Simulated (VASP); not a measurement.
Given, a cell already compressed to about 10 GPa:

```
CELL_PARAMETERS angstrom
      3.88873    -2.18069    -0.03469
      3.88873     2.18069    -0.03469
      2.69783     0.00000     3.54973
ATOMIC_POSITIONS crystal
  Bi 0.23901 0.23901 0.23901
  Bi 0.76099 0.76099 0.76099
```

Calculation: r2SCAN meta-GGA, VASP's PBE PAW potentials (set 64) (plane waves; VASP). Numerical set-up: 500 eV cut-off, 7×7×7 Γ-centred mesh, Gaussian smearing of 0.050 eV, potentials Bi_d.

Problem. The ions, cell shape and volume at an external pressure of 10.0 GPa are relaxed. Predict the relaxed structure.

Solution. 
```
CELL_PARAMETERS angstrom
      3.85932    -2.18569    -0.04750
      3.85932     2.18569    -0.04750
      2.66570     0.00000     3.54513
ATOMIC_POSITIONS crystal
  Bi 0.24109 0.24109 0.24109
  Bi 0.75891 0.75891 0.75891
```
Space group R-3m (166), at a tolerance of 0.03 Å.

Problem. How do energy and volume change from the first to the last step?

Solution. The energy (σ→0) changes by +5.6 meV/atom and the volume by -0.4 %, in 7 ionic steps.

The compound is Bi in the a7 structure. This run goes on relaxing it under an external pressure of 10 GPa from a cell already near that pressure, so the small volume change isn't the full compression from ambient pressure. Real bismuth has left the A7 structure for bcc at this pressure, so the result is a hypothetical compressed A7 phase. Spin–orbit coupling was left out. Symmetry was kept, so distortions that lower it aren't found.
